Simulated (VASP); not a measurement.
Here is the system:

```xyz
2
Lattice="0.0000 3.2078 3.2078 3.2078 0.0000 3.2078 3.2078 3.2078 0.0000" Properties=species:S:1:pos:R:3 pbc="T T T"
Cs     0.0000     0.0000     0.0000
H      3.2078     3.2078     3.2078
```

These are PBE GGA, VASP's PBE PAW potentials (set 64) (plane waves; VASP) values and carry that method's errors. Run with 400 eV cut-off, 7×7×7 Γ-centred mesh, Gaussian smearing of 0.050 eV, potentials Cs_sv H.

Q: Estimate the energy per atom (σ→0).

A: 
energy per atom (σ→0): -2.275 eV/atom

The structure comes from a computed database's CsH entry (Fm-3m); how it stands against other phases isn't given here. It was relaxed first.
